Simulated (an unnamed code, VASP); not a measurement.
**SnGe: VASP beside the unnamed code**

Aim: how closely do two programs agree when they are given the same cell, functional and k mesh? The cell is generated by rule, not measured, and may not be a known phase. The cell is taken from a series of runs on this material, whose earlier steps may have relaxed or scaled it; both programs get it as it stands.

Program: the unnamed code. Level of theory: plane waves, with VASP 6.6.1 beside it; zone-centre phonons at PBEsol. Results are calculated unless marked as measured.

The structure was built from a prototype and need not be the compound's stable phase.

## Step 1: Starting point

Symmetry: Cmcm, No. 63, orthorhombic system. The conventional cell has a = 5.648 Å, b = 6.090 Å, c = 5.253 Å, α = 90.00°, β = 90.00°, γ = 90.00°. Nearest to Ge lie 5 Sn at 2.83 to 3.02 Å and 2 Ge at 2.97 Å. Nearest to Sn lie 5 Ge at 2.83 to 3.02 Å and 2 Sn at 3.15 Å. Farther neighbours are not listed.

## Step 2: VASP: zone-centre phonons, PBEsol

Second derivatives magnify differences that forces hide, and they need a tight electronic threshold.

Lines of VASP's logs that name or quote its potential files are left out.

INCAR reads:

```
SYSTEM = SnGe
PREC = Accurate
ENCUT = 500
EDIFF = 1E-08
NELM = 120
ISMEAR = 1
SIGMA = 0.2
LREAL = .FALSE.
ALGO = Normal
GGA = PS
NBANDS = 34
LORBIT = 11
LWAVE = .FALSE.
LCHARG = .FALSE.
ISIF = 2
IBRION = 8
LASPH = .TRUE.
GGA_COMPAT = .FALSE.
KPAR = 2
```

POSCAR reads:

```
SnGe
1.0
    2.8241015402     -3.0452032700      0.0000000000
    2.8241015402      3.0452032700      0.0000000000
    0.0000000000      0.0000000000      5.2525431392
Ge Sn
2 2
Direct
    0.3868327334      0.6131672666      0.2500000000
    0.6131672666      0.3868327334      0.7500000000
    0.1431266864      0.8568733136      0.7500000000
    0.8568733136      0.1431266864      0.2500000000
```

KPOINTS reads:

```
Automatic mesh
0
Gamma
10 10 8
0 0 0
```

Potentials, in the order of the species: Ge_d and Sn_d (PBE family, release 64).

Started as:

```sh
$ mpirun -np 2 vasp_std
```

Numbers of over 12 decimals in the logs are rounded to 6 here.

Output:

```text
[banner, memory and clock lines left out]
running    2 mpi-ranks, on    1 nodes
 distrk:  each k-point on    1 cores,    2 groups
 distr:  one band on    1 cores,    1 groups

 POSCAR found type information on POSCAR GeSn
 POSCAR found :  2 types and       4 ions
|                                                                             |
|               ----> ADVICE to this user running VASP <----                  |
|                                                                             |
|     You enforced a specific xc type in the INCAR file but a different       |
|     [... a line on the potential file left out ...]
|     I HOPE YOU KNOW WHAT YOU ARE DOING!                                     |
|                                                                             |

 LDA part: xc-table for (Slater+PW92), standard interpolation
 POSCAR, INCAR and KPOINTS ok, starting setup
 FFT: planning ... GRIDC
 FFT: planning ... GRID_SOFT
 FFT: planning ... GRID
 WAVECAR not read
 entering main loop
       N       E                     dE             d eps       ncg     rms          rms(c)
DAV:   1     0.496688609137E+03    0.49669E+03   -0.28162E+04 11684   0.373E+03
DAV:   2     0.715551002941E+02   -0.42513E+03   -0.41853E+03 10556   0.740E+02
DAV:   3    -0.131283506078E+02   -0.84683E+02   -0.83791E+02 11762   0.228E+02
DAV:   4    -0.179655817639E+02   -0.48372E+01   -0.48129E+01 12046   0.622E+01
DAV:   5    -0.180783147265E+02   -0.11273E+00   -0.11268E+00 13298   0.998E+00    0.330E+00
DAV:   6    -0.179806346752E+02    0.97680E-01   -0.18297E-01 13294   0.428E+00    0.183E+00
DAV:   7    -0.179584513353E+02    0.22183E-01   -0.94212E-02 12702   0.298E+00    0.318E-01
DAV:   8    -0.179567530579E+02    0.16983E-02   -0.13168E-02 12704   0.117E+00    0.853E-02
DAV:   9    -0.179567457687E+02    0.72891E-05   -0.92584E-04 13154   0.277E-01    0.462E-02
DAV:  10    -0.179567508648E+02   -0.50961E-05   -0.90158E-05 14706   0.854E-02    0.206E-02
DAV:  11    -0.179567494177E+02    0.14472E-05   -0.18965E-05 13682   0.451E-02    0.309E-03
DAV:  12    -0.179567486229E+02    0.79470E-06   -0.32574E-06 12354   0.226E-02    0.185E-03
DAV:  13    -0.179567486257E+02   -0.27630E-08   -0.16169E-07 13750   0.322E-03    0.598E-04
DAV:  14    -0.179567486457E+02   -0.19987E-07   -0.18810E-08  6502   0.171E-03    0.257E-04
DAV:  15    -0.179567486481E+02   -0.24302E-08   -0.68409E-09  5982   0.930E-04
   1 F= -.17956749E+02 E0= -.17957231E+02  d E =0.144687E-02
 Linear response reoptimize wavefunctions to high precision
DAV:   1    -0.179567486502E+02   -0.21137E-08   -0.19707E-09  6582   0.381E-04
DAV:   2    -0.179567486503E+02   -0.32742E-10   -0.38867E-10  5842   0.183E-04
 Linear response DOF=           6
 Linear response progress:
  Degree of freedom:   1/  6
       N       E                     dE             d eps       ncg     rms          rms(c)
RMM:   1    -0.189816974644E+00   -0.18982E+00    0.68996E+00 25251   0.336E+01
RMM:   2    -0.197142514011E+00   -0.73255E-02   -0.13909E-02 31985   0.676E-01    0.471E-02
RMM:   3    -0.197222257121E+00   -0.79743E-04   -0.11518E-03 32972   0.204E-01    0.276E-02
RMM:   4    -0.197209012318E+00    0.13245E-04   -0.12600E-04 34044   0.713E-02    0.527E-03
RMM:   5    -0.197215496883E+00   -0.64846E-05   -0.23624E-05 31384   0.251E-02    0.266E-03
RMM:   6    -0.197226026389E+00   -0.10530E-04   -0.39595E-06 33164   0.989E-03    0.764E-04
RMM:   7    -0.197228034815E+00   -0.20084E-05    0.16070E-06 33083   0.428E-03    0.578E-04
RMM:   8    -0.197231940517E+00   -0.39057E-05   -0.40543E-07 33101   0.224E-03    0.105E-04
RMM:   9    -0.197231951169E+00   -0.10652E-07   -0.27328E-07 34373   0.119E-03    0.753E-05
RMM:  10    -0.197232108692E+00   -0.15752E-06   -0.89079E-07 35567   0.685E-04    0.428E-05
RMM:  11    -0.197232389132E+00   -0.28044E-06   -0.86507E-07 33954   0.423E-04    0.305E-05
RMM:  12    -0.197232715511E+00   -0.32638E-06   -0.60032E-07 33792   0.285E-04    0.536E-06
RMM:  13    -0.197232715968E+00   -0.45662E-09   -0.50854E-07 35454   0.198E-04    0.163E-05
RMM:  14    -0.197232851069E+00   -0.13510E-06   -0.34940E-07 34152   0.151E-04    0.331E-06
RMM:  15    -0.197232858638E+00   -0.75698E-08   -0.26129E-07 35544   0.120E-04    0.615E-06
RMM:  16    -0.197232883335E+00   -0.24697E-07   -0.18418E-07 34727   0.101E-04    0.527E-06
RMM:  17    -0.197232965972E+00   -0.82637E-07   -0.13776E-07 35881   0.921E-05    0.464E-06
RMM:  18    -0.197232918760E+00    0.47213E-07   -0.10161E-07 34273   0.833E-05    0.323E-06
RMM:  19    -0.197232941073E+00   -0.22313E-07   -0.76386E-08 33063   0.778E-05    0.898E-07
RMM:  20    -0.197232942811E+00   -0.17376E-08   -0.66976E-08 31026   0.746E-05    0.129E-06
 first order change of Fermi-energy   0.15613E-03
 force on displaced ion       1 direction 1 :  -4.777   0.006   0.000
 Linear response progress:
  Degree of freedom:   2/  6
       N       E                     dE             d eps       ncg     rms          rms(c)
RMM:   1    -0.189185159682E+00   -0.18919E+00    0.68381E+00 15210   0.335E+01
RMM:   2    -0.196662029177E+00   -0.74769E-02   -0.13384E-02 18296   0.713E-01    0.457E-02
RMM:   3    -0.196786209135E+00   -0.12418E-03   -0.95623E-04 18637   0.222E-01    0.264E-02
RMM:   4    -0.196835133643E+00   -0.48925E-04   -0.12540E-04 19164   0.765E-02    0.614E-03
[...]
RMM:  12    -0.200535614448E+00   -0.16517E-07   -0.94083E-07 30348   0.186E-04    0.418E-06
RMM:  13    -0.200535681512E+00   -0.67064E-07   -0.10817E-06 30772   0.133E-04    0.153E-06
RMM:  14    -0.200535649970E+00    0.31542E-07   -0.60404E-07 29322   0.104E-04    0.173E-06
RMM:  15    -0.200535637839E+00    0.12130E-07   -0.22361E-07 29793   0.870E-05    0.137E-06
RMM:  16    -0.200535627529E+00    0.10310E-07   -0.15737E-07 28315   0.769E-05    0.601E-07
RMM:  17    -0.200535630182E+00   -0.26526E-08   -0.10050E-07 27995   0.711E-05    0.498E-07
RMM:  18    -0.200535630872E+00   -0.69023E-09   -0.65590E-08 26125   0.676E-05    0.350E-07
 first order change of Fermi-energy   0.50545E-04
 force on displaced ion       1 direction 3 :   0.000  -0.000  -2.197
 Linear response progress:
  Degree of freedom:   4/  6
       N       E                     dE             d eps       ncg     rms          rms(c)
RMM:   1    -0.215108010655E+00   -0.21511E+00    0.52550E-01 20945   0.727E+00
RMM:   2    -0.220801067371E+00   -0.56931E-02   -0.20086E-02 31694   0.843E-01    0.628E-02
RMM:   3    -0.221001882649E+00   -0.20082E-03   -0.25773E-03 33297   0.333E-01    0.241E-02
RMM:   4    -0.220971747087E+00    0.30136E-04   -0.43296E-04 34783   0.149E-01    0.157E-02
RMM:   5    -0.220970319604E+00    0.14275E-05   -0.86453E-05 33160   0.699E-02    0.373E-03
RMM:   6    -0.220975021973E+00   -0.47024E-05   -0.18976E-05 33685   0.322E-02    0.217E-03
RMM:   7    -0.220980456407E+00   -0.54344E-05   -0.44989E-06 33785   0.149E-02    0.749E-04
RMM:   8    -0.220980809566E+00   -0.35316E-06   -0.18464E-06 34546   0.780E-03    0.909E-04
RMM:   9    -0.220980148231E+00    0.66133E-06   -0.12723E-06 34961   0.412E-03    0.135E-03
RMM:  10    -0.220982493592E+00   -0.23454E-05   -0.38109E-07 33866   0.218E-03    0.301E-04
RMM:  11    -0.220982823594E+00   -0.33000E-06   -0.31219E-07 34588   0.113E-03    0.181E-04
RMM:  12    -0.220983001533E+00   -0.17794E-06   -0.32067E-07 34453   0.639E-04    0.137E-04
RMM:  13    -0.220983250434E+00   -0.24890E-06   -0.10475E-07 34617   0.385E-04    0.782E-05
RMM:  14    -0.220983701820E+00   -0.45139E-06   -0.63350E-08 33945   0.260E-04    0.911E-05
RMM:  15    -0.220983561234E+00    0.14059E-06   -0.82499E-08 33108   0.176E-04    0.508E-05
RMM:  16    -0.220983473419E+00    0.87815E-07   -0.56013E-08 34702   0.136E-04    0.170E-05
RMM:  17    -0.220983478898E+00   -0.54793E-08   -0.42988E-08 35115   0.116E-04    0.147E-05
 first order change of Fermi-energy  -0.94669E-04
 force on displaced ion       3 direction 1 :  -4.490  -0.002   0.000
 Linear response progress:
  Degree of freedom:   5/  6
       N       E                     dE             d eps       ncg     rms          rms(c)
RMM:   1    -0.214304525051E+00   -0.21430E+00    0.53077E-01 12649   0.727E+00
RMM:   2    -0.220300642459E+00   -0.59961E-02   -0.20291E-02 18600   0.830E-01    0.591E-02
RMM:   3    -0.220430314716E+00   -0.12967E-03   -0.20528E-03 19253   0.315E-01    0.245E-02
RMM:   4    -0.220382117736E+00    0.48197E-04   -0.40032E-04 20435   0.144E-01    0.141E-02
RMM:   5    -0.220373623012E+00    0.84947E-05   -0.82110E-05 19991   0.718E-02    0.811E-03
RMM:   6    -0.220375849608E+00   -0.22266E-05   -0.16625E-05 19024   0.326E-02    0.123E-03
RMM:   7    -0.220377782821E+00   -0.19332E-05   -0.39172E-06 19043   0.161E-02    0.841E-04
RMM:   8    -0.220379053319E+00   -0.12705E-05   -0.11174E-06 20301   0.789E-03    0.474E-04
RMM:   9    -0.220379695728E+00   -0.64241E-06   -0.22200E-07 19767   0.441E-03    0.314E-04
RMM:  10    -0.220379852479E+00   -0.15675E-06    0.27260E-08 18697   0.236E-03    0.248E-04
RMM:  11    -0.220380828976E+00   -0.97650E-06    0.56397E-08 19882   0.124E-03    0.145E-04
RMM:  12    -0.220380523687E+00    0.30529E-06    0.72694E-08 20953   0.677E-04    0.651E-05
RMM:  13    -0.220380564699E+00   -0.41012E-07    0.24850E-08 21074   0.406E-04    0.806E-05
RMM:  14    -0.220380815295E+00   -0.25060E-06    0.31581E-08 19500   0.248E-04    0.118E-05
RMM:  15    -0.220380811972E+00    0.33223E-08    0.76076E-09 19981   0.170E-04    0.280E-05
 first order change of Fermi-energy  -0.95648E-02
 force on displaced ion       3 direction 2 :   0.000  -2.665   0.000
 Linear response progress:
  Degree of freedom:   6/  6
       N       E                     dE             d eps       ncg     rms          rms(c)
RMM:   1    -0.219636491831E+00   -0.21964E+00    0.56176E-01 18548   0.737E+00
RMM:   2    -0.225665545258E+00   -0.60291E-02   -0.21071E-02 28072   0.819E-01    0.507E-02
RMM:   3    -0.225900657616E+00   -0.23511E-03   -0.18032E-03 28301   0.285E-01    0.191E-02
RMM:   4    -0.225903485576E+00   -0.28280E-05   -0.65644E-04 30219   0.129E-01    0.138E-02
RMM:   5    -0.225876275335E+00    0.27210E-04   -0.17531E-04 28717   0.714E-02    0.798E-03
RMM:   6    -0.225862620069E+00    0.13655E-04   -0.83639E-05 28452   0.333E-02    0.623E-04
RMM:   7    -0.225860193616E+00    0.24265E-05   -0.30315E-05 29305   0.171E-02    0.942E-04
RMM:   8    -0.225859801746E+00    0.39187E-06   -0.13132E-05 30127   0.880E-03    0.490E-04
RMM:   9    -0.225860061798E+00   -0.26005E-06   -0.10615E-05 30299   0.487E-03    0.192E-04
RMM:  10    -0.225860007767E+00    0.54031E-07   -0.59086E-06 29580   0.251E-03    0.109E-04
RMM:  11    -0.225860355819E+00   -0.34805E-06   -0.45242E-06 29368   0.137E-03    0.409E-05
RMM:  12    -0.225860193438E+00    0.16238E-06   -0.26684E-06 30953   0.781E-04    0.777E-05
RMM:  13    -0.225860151591E+00    0.41847E-07   -0.16976E-06 28916   0.466E-04    0.850E-05
RMM:  14    -0.225860017180E+00    0.13441E-06   -0.98532E-07 29214   0.294E-04    0.144E-04
RMM:  15    -0.225860301436E+00   -0.28426E-06   -0.96301E-07 28235   0.204E-04    0.467E-06
RMM:  16    -0.225860308269E+00   -0.68331E-08   -0.57598E-07 31080   0.149E-04    0.762E-06
RMM:  17    -0.225860343541E+00   -0.35272E-07   -0.45716E-07 26937   0.122E-04    0.212E-05
RMM:  18    -0.225860274376E+00    0.69165E-07   -0.28132E-07 27743   0.107E-04    0.804E-06
RMM:  19    -0.225860275643E+00   -0.12672E-08   -0.23326E-07 27079   0.967E-05    0.738E-06
RMM:  20    -0.225860272928E+00    0.27155E-08   -0.13040E-07 26319   0.918E-05    0.392E-06
RMM:  21    -0.225860281552E+00   -0.86244E-08   -0.14012E-07 26968   0.892E-05    0.399E-07
RMM:  22    -0.225860280144E+00    0.14086E-08   -0.87081E-08 27337   0.876E-05    0.163E-06
 first order change of Fermi-energy  -0.28337E-04
 force on displaced ion       3 direction 3 :   0.000  -0.000  -3.278
 Linear response finished
```

Hardware: 2 MPI ranks of Intel Xeon 6975P-C (Granite Rapids), shared host.

(Part 1 of 2 ends here.)

[Lines on the potential files, build, host, timing and source positions are cut from VASP's logs without a mark.]

[Logs are printed without paths, hosts, clocks, repeated set-up lines and the standing remarks that a program may print on its own settings, such as how far it seeks lower states.]

[Hosts, paths, dates, database ids (printed as entryN), source tags and the programs' standing remarks are cut or masked in the printed files.]
